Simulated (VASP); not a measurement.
# AgPt3 (Pm-3m) in VASP: a series of runs, part 2 of 2

VASP 6.6.1.

## (3) Single point, PBEsol

This run uses another cell than the first one, of 15.10 Å³/atom.

INCAR

```
PREC     = Accurate       # precision mode
ENCUT    = 500            # plane-wave cutoff, eV
EDIFF    = 1E-6           # SCF threshold, eV
ISMEAR   = 0              # smearing method
SIGMA    = 0.05           # smearing width, eV
LREAL    = False          # projectors in reciprocal space
LASPH    = True           # aspherical terms in the spheres
NELM     = 120            # most SCF steps
ALGO     = Normal         # electronic algorithm
ISIF     = 2              # what is computed and relaxed
LWAVE    = False          # write WAVECAR
LCHARG   = False          # write CHGCAR
GGA      = PS             # functional
NBANDS   = 28             # bands
GGA_COMPAT= False
```

KPOINTS

```
regular mesh
0
Gamma
  5 5 5
```

POSCAR

```
AgPt3
1.0
    3.9234972098      0.0000000000      0.0000000000
    0.0000000000      3.9234972098      0.0000000000
    0.0000000000      0.0000000000      3.9234972098
Ag Pt
1 3
Direct
    0.0000000000      0.0000000000      0.0000000000
    0.0000000000      0.5000000000      0.5000000000
    0.5000000000      0.0000000000      0.5000000000
    0.5000000000      0.5000000000      0.0000000000
```

Potentials or basis: VASP PAW PBE potentials, release 64 (Ag, Pt).

On the command line:

```console
> cat potpaw_PBE.64/Ag/POTCAR potpaw_PBE.64/Pt/POTCAR > POTCAR
> mpirun -np 1 vasp_std > vasp.out
```

OUTCAR:

```text
PREC = Accurate
   ENCUT = 500
   EDIFF = 1E-6
   ISMEAR = 0
   LREAL = False
   LASPH = True
   NELM = 120
   ISIF = 2
   GGA = PS

 ion  position               nearest neighbor table
   1  0.000  0.000  0.000-   2 2.77   3 2.77   4 2.77   2 2.77   3 2.77   2 2.77   4 2.77   2 2.77
                             3 2.77   4 2.77   3 2.77   4 2.77
   2  0.000  0.500  0.500-   1 2.77   3 2.77   4 2.77   1 2.77   4 2.77   1 2.77   3 2.77   1 2.77
                             3 2.77   4 2.77   4 2.77   3 2.77
   3  0.500  0.000  0.500-   1 2.77   2 2.77   4 2.77   1 2.77   4 2.77   2 2.77   4 2.77   4 2.77
                             1 2.77   2 2.77   1 2.77   2 2.77
   4  0.500  0.500  0.000-   1 2.77   2 2.77   3 2.77   2 2.77   3 2.77   1 2.77   3 2.77   3 2.77
                             1 2.77   2 2.77   2 2.77   1 2.77

  LATTYP: Found a simple cubic cell.
 ALAT       =     3.9234972098

  Lattice vectors:

 A1 = (   3.9234972098,   0.0000000000,   0.0000000000)
 A2 = (   0.0000000000,   3.9234972098,   0.0000000000)
 A3 = (   0.0000000000,   0.0000000000,   3.9234972098)

Analysis of symmetry for initial positions (statically):
=====================================================================
 Subroutine PRICEL returns:
 Original cell was already a primitive cell.

 Routine SETGRP: Setting up the symmetry group for a
 simple cubic supercell.

 Subroutine GETGRP returns: Found 48 space group operations
 (whereof 48 operations were pure point group operations)
 out of a pool of 48 trial point group operations.

The static configuration has the point symmetry O_h .

Analysis of symmetry for dynamics (positions and initial velocities):
=====================================================================
 Subroutine PRICEL returns:
 Original cell was already a primitive cell.

 Routine SETGRP: Setting up the symmetry group for a
 simple cubic supercell.

 Subroutine GETGRP returns: Found 48 space group operations
 (whereof 48 operations were pure point group operations)
 out of a pool of 48 trial point group operations.

The dynamic configuration has the point symmetry O_h .

 Subroutine INISYM returns: Found 48 space group operations
 (whereof 48 operations are pure point group operations),
 and found     1 'primitive' translations

----------------------------------------------------------------------------------------

                                     Primitive cell

  volume of cell :      60.3977

  direct lattice vectors                    reciprocal lattice vectors
     3.923497210  0.000000000  0.000000000     0.254874656  0.000000000  0.000000000
     0.000000000  3.923497210  0.000000000     0.000000000  0.254874656  0.000000000
     0.000000000  0.000000000  3.923497210     0.000000000  0.000000000  0.254874656

  length of vectors
     3.923497210  3.923497210  3.923497210     0.254874656  0.254874656  0.254874656

  position of ions in fractional coordinates (direct lattice)
     0.000000000  0.000000000  0.000000000
     0.000000000  0.500000000  0.500000000
     0.500000000  0.000000000  0.500000000
     0.500000000  0.500000000  0.000000000

  ion indices of the primitive-cell ions
   primitive index   ion index
                 1           1
                 2           2
[... 27 lines left out ...]
 Found     10 irreducible k-points:

 Following reciprocal coordinates:
            Coordinates               Weight
  0.000000  0.000000  0.000000      1.000000
  0.200000  0.000000  0.000000      6.000000
  0.400000  0.000000  0.000000      6.000000
  0.200000  0.200000  0.000000     12.000000
  0.400000  0.200000  0.000000     24.000000
  0.400000  0.400000  0.000000     12.000000
  0.200000  0.200000  0.200000      8.000000
  0.400000  0.200000  0.200000     24.000000
  0.400000  0.400000  0.200000     24.000000
  0.400000  0.400000  0.400000      8.000000
   k-points           NKPTS =     10   k-points in BZ     NKDIM =     10   number of bands    NBANDS=     28
   number of dos      NEDOS =    301   number of ions     NIONS =      4
   total plane-waves  NPLWV =  27000
   dimension x,y,z NGX =    30 NGY =   30 NGZ =   30
   dimension x,y,z NGXF=    60 NGYF=   60 NGZF=   60
   ions per type =               1   3
   NGX,Y,Z   is equivalent  to a cutoff of  12.71, 12.71, 12.71 a.u.
   NGXF,Y,Z  is equivalent  to a cutoff of  25.42, 25.42, 25.42 a.u.
 SYSTEM =  unknown system
   PREC   = accura    normal or accurate (medium, high low for compatibility)
   ISTART =      0    job   : 0-new  1-cont  2-samecut
   ICHARG =      2    charge: 1-file 2-atom 10-const
   ISPIN  =      1    spin polarized calculation?
   LNONCOLLINEAR =      F non collinear calculations
   LSORBIT =      F    spin-orbit coupling
   LASPH  =      T    aspherical Exc in radial PAW
   ENCUT  =  500.0 eV  36.75 Ry    6.06 a.u.   7.15  7.15  7.15*2*pi/ulx,y,z
   NELM   =    120;   NELMIN=  2; NELMDL= -5     # of ELM steps
   EDIFF  = 0.1E-05   stopping-criterion for ELM
   LREAL  =      F    real-space projection
   EDIFFG = 0.1E-04   stopping-criterion for IOM
   NSW    =      0    number of steps for IOM
   IBRION =     -1    ionic relax: 0-MD 1-quasi-New 2-CG
   NFREE  =      0    steps in history (QN), initial steepest desc. (CG)
   ISIF   =      2    stress and relaxation
   ISYM   =      2    0-nonsym 1-usesym 2-fastsym
   POTIM  = 0.5000    time-step for ionic-motion
   TEBEG  =    0.0;   TEEND  =   0.0 temperature during run
   PSTRESS=    0.0 pullay stress
   NELECT =      41.0000    total number of electrons
   NUPDOWN=      -1.0000    fix difference up-down
   EMIN   =  10.00;   EMAX   =-10.00  energy-range for DOS
   EFERMI =   0.00;   METHOD = LEGACY
   ISMEAR =     0;   SIGMA  =   0.05  broadening in eV -4-tet -1-fermi 0-gaus
   EFERMI_NEDOS =   21; number of points for ismear=-14 and -15
   IALGO  =     38    algorithm
   IMIX   =      4    mixing-type and parameters
     AMIX     =   0.40;   BMIX     =  1.00
     AMIX_MAG =   1.60;   BMIX_MAG =  1.00
  volume/ion in A,a.u.               =      15.10       101.90
  Fermi-wavevector in a.u.,A,eV,Ry     =   1.438786  2.718911 28.165477  2.070104
  Thomas-Fermi vector in A             =   2.557714
   LORBIT       =      0    0 simple, 1 ext, 2 COOP (PROOUT), +10 PAW based schemes
   GGA     = PS    functional components
   LHFCALC =     F    Hartree Fock is set to
   AEXX    =    0.0000 exact exchange contribution
   IVDW    =     0    specifies the selected vdW correction
   LEPSILON=     F    determine dielectric tensor
   LRPA    =     F    only Hartree local field effects (RPA)
 non-spin polarized calculation
 Gauss-broadening in eV      SIGMA  =   0.05
  energy-cutoff  :      500.00
  volume of cell :       60.40
 maximum number of plane-waves:      1551
 NGX is ok and might be reduce to    30
   NGX = 15   NGY = 15   NGZ = 15

 number of electron      41.0000018 magnetization

 Free energy of the ion-electron system (eV)
  ---------------------------------------------------
  ext. energy  EPLUGINS =         0.00000000
  ---------------------------------------------------
  free energy    TOTEN  =       -23.96857652 eV

  energy without entropy =      -23.95684888  energy(sigma->0) =      -23.96271270

 E-fermi :  10.5070     XC(G=0): -13.5027

 val. band max:       10.5010072482   @ k =   0.4000   0.2000   0.0000
 cond. band min:      10.5305539842   @ k =   0.4000   0.2000   0.0000
 fundamental gap:      0.0295467360
 Fermi energy:        10.5069694929

 k-point     1 :       0.0000    0.0000    0.0000
  band No.  band energies     occupation
      1       0.8551      2.00000
      2       3.6504      2.00000
      3       3.6504      2.00000
      4       3.7880      2.00000
      5       4.0635      2.00000
      6       4.0635      2.00000
[... 299 lines left out ...]
     27      17.1278      0.00000
     28      18.6717      0.00000

------------------------ aborting loop because EDIFF is reached ----------------------------------------

  FORCE on cell =-STRESS in cart. coord.  units (eV):
  Direction    XX          YY          ZZ          XY          YZ          ZX
  --------------------------------------------------------------------------------------
  -------------------------------------------------------------------------------------
  Total        1.2623572      1.2623572      1.2623572      0.0000000      0.0000000      0.0000000
  in kB       33.4867340     33.4867340     33.4867340      0.0000000      0.0000000      0.0000000
  external PRESSURE =      33.4867340 kB  Pullay stress =       0.0000000 kB

 VOLUME and BASIS-vectors are now :
 -----------------------------------------------------------------------------
  energy-cutoff  :      500.00
  volume of cell :       60.40
      direct lattice vectors                 reciprocal lattice vectors
     3.923497210  0.000000000  0.000000000     0.254874656  0.000000000  0.000000000
     0.000000000  3.923497210  0.000000000     0.000000000  0.254874656  0.000000000
     0.000000000  0.000000000  3.923497210     0.000000000  0.000000000  0.254874656

 POSITION                                       TOTAL-FORCE (eV/Angst)
 -----------------------------------------------------------------------------------
      0.00000      0.00000      0.00000         0.000000      0.000000      0.000000
      0.00000      1.96175      1.96175         0.000000      0.000000      0.000000
      1.96175      0.00000      1.96175         0.000000      0.000000      0.000000
      1.96175      1.96175      0.00000         0.000000      0.000000      0.000000
 -----------------------------------------------------------------------------------
    total drift:                                0.000000      0.000000     -0.000000

  FREE ENERGIE OF THE ION-ELECTRON SYSTEM (eV)
  ---------------------------------------------------
  free  energy   TOTEN  =       -23.9685765250 eV

  energy  without entropy=      -23.9568488836  energy(sigma->0) =      -23.96271270
```

Wall time 20 s (1 thread of Intel Xeon 8259CL, shared host); peak memory 0.17 GiB.

What came out:

| Quantity | Value |
| --- | --- |
| Free energy | -23.9686 eV |
| Pressure | 3.3 GPa |
| Band gap on the k mesh | zero (an odd number of electrons rules out a gap without spin polarisation) |

Levels at points of the mesh, in eV from the Fermi level:
```csv
k point,band 18,band 19,band 20,band 21,band 22,band 23
"(0.00, 0.00, 0.00)",0.32,0.73,0.73,0.73,1.94,1.94
```

Caveat: the cell stands under pressure; the PAW data sets were made with another functional, which shifts forces and pressure a little; spin-orbit coupling is left out, which moves the levels of the heavy elements.

## (4) Single point, PBEsol

This run uses another cell than the first one, of 15.56 Å³/atom.

INCAR

```
ALGO = Normal
EDIFF = 1E-6
ENCUT = 500
GGA = PS
GGA_COMPAT = False
ISIF = 2
ISMEAR = 0
LASPH = True
LCHARG = False
LREAL = False
LWAVE = False
NBANDS = 28
NELM = 120
PREC = Accurate
SIGMA = 0.05
```

KPOINTS

```
k-points
0
Gamma
  5 5 5
```

POSCAR

```
AgPt3
1.0
    3.9629319849      0.0000000000      0.0000000000
    0.0000000000      3.9629319849      0.0000000000
    0.0000000000      0.0000000000      3.9629319849
Ag Pt
1 3
Direct
    0.0000000000      0.0000000000      0.0000000000
    0.0000000000      0.5000000000      0.5000000000
    0.5000000000      0.0000000000      0.5000000000
    0.5000000000      0.5000000000      0.0000000000
```

On the command line:

```console
> cat potpaw_PBE.64/Ag/POTCAR potpaw_PBE.64/Pt/POTCAR > POTCAR
> mpirun -np 1 vasp_std > vasp.out
```

It took 16 s on 1 thread of Intel Xeon 8259CL, shared host; peak memory 0.17 GiB.

The run converged. Its results:

```
Free energy            : -23.9670 eV
Pressure               : -3.6 GPa
Band gap on the k mesh : zero (an odd number of electrons rules out a gap without spin polarisation)
```

Levels at points of the mesh, in eV from the Fermi level:
| k point | band 17 | band 18 | band 19 | band 20 | band 21 | band 22 | band 23 | band 24 |
| --- | --- | --- | --- | --- | --- | --- | --- | --- |
| (0.00, 0.00, 0.00) | -0.42 | 0.30 | 0.69 | 0.69 | 0.69 | 1.98 | 1.98 | 1.98 |

Caveat: the cell stands under tension; the PAW data sets were made with another functional, which shifts forces and pressure a little; spin-orbit coupling is left out, which moves the levels of the heavy elements.

## (5) Overview

```tsv
cell	gap on the mesh (eV)	pressure (GPa)
a = 3.943 Å, 4 atoms	none	-0.3
a = 3.923 Å, 4 atoms	none	3.3
a = 3.963 Å, 4 atoms	none	-3.6
```

Alike in all rows: task single point; level PBEsol; potentials or basis VASP PAW PBE potentials, release 64 (Ag, Pt); no spin polarisation; k mesh 5 × 5 × 5; cutoff (eV) 500; smearing gaussian 0.05 eV.

Caveats: the PAW data sets were made with another functional, which shifts forces and pressure a little; spin-orbit coupling is left out, which moves the levels of the heavy elements; the cell stands under pressure (at least some runs); the cell stands under tension (at least some runs).

Absolute energies hang on the potentials; compare differences alone.

The gap in the log of VASP goes by the Fermi energy; the results here count the filled bands.